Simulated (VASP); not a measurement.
# WAu (P6_3/mmc) in VASP: reference runs

Reference runs on WAu: the cell as given.

All numbers are computed with VASP 6.6.1; they aren't measurements. Logs are shortened: lines on timing, memory, paths and dates and some standing lists are left out, and cuts for length are marked.

## 1. Starting point

Symmetry: P6_3/mmc, No. 194, hexagonal system. Conventional cell: a = 3.875 Å, b = 3.875 Å, c = 5.681 Å, α = 90.00°, β = 90.00°, γ = 120.00°. Around W (site symmetry -6m2) lie 6 Au at 2.65 Å. Around Au (site symmetry -3m) lie 6 W at 2.65 Å and 2 Au at 2.84 Å.

The cell was built by a generator and needn't be a form met in nature.

## 2. Single point, PBE

Input file INCAR:

```
PREC     = Accurate       # precision mode
ENCUT    = 520            # plane-wave cutoff, eV
EDIFF    = 1E-7           # SCF threshold, eV
ISMEAR   = -1             # smearing method
SIGMA    = 0.05           # smearing width, eV
LREAL    = F              # projectors in reciprocal space
LASPH    = T              # aspherical terms in the spheres
NELM     = 80             # most SCF steps
ALGO     = Normal         # electronic algorithm
ISIF     = 2              # what is computed and relaxed
LWAVE    = F              # write WAVECAR
LCHARG   = F              # write CHGCAR
GGA      = PE             # functional
NBANDS   = 33             # bands
```

Input file KPOINTS:

```
Automatic mesh
0
Gamma
  8 8 5
```

Input file POSCAR:

```
WAu
1.0
    3.8746706400      0.0000000000      0.0000000000
   -1.9373353200      3.3555632100      0.0000000000
    0.0000000000      0.0000000000      5.6807456400
W Au
2 2
Direct
    0.6666666700      0.3333333300      0.2500000000
    0.3333333300      0.6666666700      0.7500000000
    0.0000000000      0.0000000000      0.0000000000
    0.0000000000      0.0000000000      0.5000000000
```

Potentials or basis: VASP PAW PBE potentials, release 64 (W_sv, Au).

On the command line:

```bash
$ cat potpaw_PBE.64/W_sv/POTCAR potpaw_PBE.64/Au/POTCAR > POTCAR
$ mpirun -np 1 vasp_std > vasp.out
```

OUTCAR:

```text
PREC = Accurate
   ENCUT = 520
   EDIFF = 1E-7
   ISMEAR = -1
   LREAL = F
   LASPH = T
   NELM = 80
   ISIF = 2
   GGA = PE

 ion  position               nearest neighbor table
   1  0.667  0.333  0.250-   3 2.65   4 2.65   3 2.65   4 2.65   3 2.65   4 2.65
   2  0.333  0.667  0.750-   3 2.65   4 2.65   3 2.65   4 2.65   3 2.65   4 2.65
   3  0.000  0.000  0.000-   1 2.65   2 2.65   1 2.65   2 2.65   1 2.65   2 2.65   4 2.84   4 2.84

   4  0.000  0.000  0.500-   1 2.65   2 2.65   1 2.65   2 2.65   1 2.65   2 2.65   3 2.84   3 2.84

  LATTYP: Found a hexagonal cell.
 ALAT       =     3.8746706400
 C/A-ratio  =     1.4661234897

  Lattice vectors:

 A1 = (   3.8746706400,   0.0000000000,   0.0000000000)
 A2 = (  -1.9373353200,   3.3555632100,   0.0000000000)
 A3 = (   0.0000000000,   0.0000000000,   5.6807456400)

Analysis of symmetry for initial positions (statically):
=====================================================================
 Subroutine PRICEL returns:
 Original cell was already a primitive cell.

 Routine SETGRP: Setting up the symmetry group for a
 hexagonal supercell.

 Subroutine GETGRP returns: Found 24 space group operations
 (whereof 12 operations were pure point group operations)
 out of a pool of 24 trial point group operations.

The static configuration has the point symmetry D_3d.
 The point group associated with its full space group is D_6h.

Analysis of symmetry for dynamics (positions and initial velocities):
=====================================================================
 Subroutine PRICEL returns:
 Original cell was already a primitive cell.

 Routine SETGRP: Setting up the symmetry group for a
 hexagonal supercell.

 Subroutine GETGRP returns: Found 24 space group operations
 (whereof 12 operations were pure point group operations)
 out of a pool of 24 trial point group operations.

The dynamic configuration has the point symmetry D_3d.
 The point group associated with its full space group is D_6h.

 Subroutine INISYM returns: Found 24 space group operations
 (whereof 12 operations are pure point group operations),
 and found     1 'primitive' translations

----------------------------------------------------------------------------------------

[... 86 lines left out ...]
 SYSTEM =  unknown system
   PREC   = accura    normal or accurate (medium, high low for compatibility)
   ISTART =      0    job   : 0-new  1-cont  2-samecut
   ICHARG =      2    charge: 1-file 2-atom 10-const
   ISPIN  =      1    spin polarized calculation?
   LNONCOLLINEAR =      F non collinear calculations
   LSORBIT =      F    spin-orbit coupling
   LASPH  =      T    aspherical Exc in radial PAW
   ENCUT  =  520.0 eV  38.22 Ry    6.18 a.u.   7.20  7.20 10.56*2*pi/ulx,y,z
   NELM   =     80;   NELMIN=  2; NELMDL= -5     # of ELM steps
   EDIFF  = 0.1E-06   stopping-criterion for ELM
   LREAL  =      F    real-space projection
   EDIFFG = 0.1E-05   stopping-criterion for IOM
   NSW    =      0    number of steps for IOM
   IBRION =     -1    ionic relax: 0-MD 1-quasi-New 2-CG
   NFREE  =      0    steps in history (QN), initial steepest desc. (CG)
   ISIF   =      2    stress and relaxation
   ISYM   =      2    0-nonsym 1-usesym 2-fastsym
   POTIM  = 0.5000    time-step for ionic-motion
   TEBEG  =    0.0;   TEEND  =   0.0 temperature during run
   PSTRESS=    0.0 pullay stress
   NELECT =      50.0000    total number of electrons
   NUPDOWN=      -1.0000    fix difference up-down
   EMIN   =  10.00;   EMAX   =-10.00  energy-range for DOS
   EFERMI =   0.00;   METHOD = LEGACY
   ISMEAR =    -1;   SIGMA  =   0.05  broadening in eV -4-tet -1-fermi 0-gaus
   EFERMI_NEDOS =   21; number of points for ismear=-14 and -15
   IALGO  =     38    algorithm
   IMIX   =      4    mixing-type and parameters
     AMIX     =   0.40;   BMIX     =  1.00
     AMIX_MAG =   1.60;   BMIX_MAG =  1.00
  volume/ion in A,a.u.               =      18.46       124.61
  Fermi-wavevector in a.u.,A,eV,Ry     =   1.437462  2.716409 28.113670  2.066296
  Thomas-Fermi vector in A             =   2.556537
   LORBIT       =      0    0 simple, 1 ext, 2 COOP (PROOUT), +10 PAW based schemes
   GGA     = PE    functional components
   LHFCALC =     F    Hartree Fock is set to
   AEXX    =    0.0000 exact exchange contribution
   IVDW    =     0    specifies the selected vdW correction
   LEPSILON=     F    determine dielectric tensor
   LRPA    =     F    only Hartree local field effects (RPA)
 non-spin polarized calculation
  energy-cutoff  :      520.00
  volume of cell :       73.86
 maximum number of plane-waves:      2007
 NGX is ok and might be reduce to    30
   NGX = 15   NGY = 15   NGZ = 21

 number of electron      50.0000000 magnetization

 Free energy of the ion-electron system (eV)
  ---------------------------------------------------
  ext. energy  EPLUGINS =         0.00000000
  ---------------------------------------------------
  free energy    TOTEN  =       -26.19458249 eV

  energy without entropy =      -26.14410993  energy(sigma->0) =      -26.16934621

 E-fermi :   9.3545     XC(G=0): -12.4091

 val. band max:        9.3530042631   @ k =   0.2500   0.1250   0.4000
 cond. band min:       9.3594230139   @ k =   0.5000  -0.0000   0.2000
 fundamental gap:      0.0064187508
 Fermi energy:         9.3545106310

 k-point     1 :       0.0000    0.0000    0.0000
  band No.  band energies     occupation
      1     -65.3592      2.00000
      2     -65.3554      2.00000
      3     -29.5491      2.00000
      4     -29.5490      2.00000
      5     -29.5490      2.00000
      6     -29.5189      2.00000
[... 853 lines left out ...]
     32      13.1515      0.00000
     33      15.9462      0.00000

 [... further k-points ...]
[... 5 lines left out ...]
  --------------------------------------------------------------------------------------
  -------------------------------------------------------------------------------------
  Total        5.6517109      5.6517109      5.7933421     -0.0000000     -0.0000000      0.0000000
  in kB      122.5984443    122.5984446    125.6707478     -0.0000000     -0.0000000      0.0000000
  external PRESSURE =     123.6225456 kB  Pullay stress =       0.0000000 kB

 VOLUME and BASIS-vectors are now :
 -----------------------------------------------------------------------------
  energy-cutoff  :      520.00
  volume of cell :       73.86
      direct lattice vectors                 reciprocal lattice vectors
     3.874670640  0.000000000  0.000000000     0.258086452  0.149006283  0.000000000
    -1.937335320  3.355563210  0.000000000     0.000000000  0.298012565  0.000000000
     0.000000000  0.000000000  5.680745640     0.000000000  0.000000000  0.176033229

 POSITION                                       TOTAL-FORCE (eV/Angst)
 -----------------------------------------------------------------------------------
      1.93734      1.11852      1.42019        -0.000000      0.000000      0.000000
     -0.00000      2.23704      4.26056        -0.000000     -0.000000      0.000000
      0.00000      0.00000      0.00000         0.000000      0.000000      0.000000
      0.00000      0.00000      2.84037         0.000000      0.000000      0.000000
 -----------------------------------------------------------------------------------
    total drift:                               -0.000010      0.000006     -0.000000

  FREE ENERGIE OF THE ION-ELECTRON SYSTEM (eV)
  ---------------------------------------------------
  free  energy   TOTEN  =       -26.1945824945 eV

  energy  without entropy=      -26.1441099337  energy(sigma->0) =      -26.16934621
```

stdout:

```text
POSCAR found type information on POSCAR W Au
 POSCAR found :  2 types and       4 ions
 scaLAPACK will be used
 LDA part: xc-table for (Slater+PW92), standard interpolation
 POSCAR, INCAR and KPOINTS ok, starting setup
 FFT: planning ... GRIDC
 FFT: planning ... GRID_SOFT
 FFT: planning ... GRID
 WAVECAR not read
 entering main loop
```

Run time: 76 s. Hardware: 1 thread of Intel Xeon Platinum 8259CL at 2.50GHz (Skylake/Cascade Lake), shared host; peak memory 0.22 GiB.

What came out:

| Item | Value |
| --- | --- |
| Free energy | -26.1946 eV |
| Pressure | 12.4 GPa |
| Band gap on the k mesh | none (metal or under the smearing width) |

Stress tensor (GPa, compression positive):
```
12.26  0.00  0.00
 0.00 12.26  0.00
 0.00  0.00 12.57
```

Levels at points of the mesh, in eV from the Fermi level:
```tsv
k point	band 23	band 24	band 25	band 26	band 27	band 28
(0.00, 0.00, 0.00)	-0.78	0.03	0.03	0.81	1.53	1.53
(0.50, 0.00, 0.00)	-1.80	-1.58	-0.06	0.37	0.39	1.46
```

Spin-orbit coupling is left out, which matters for the levels of Au, W.
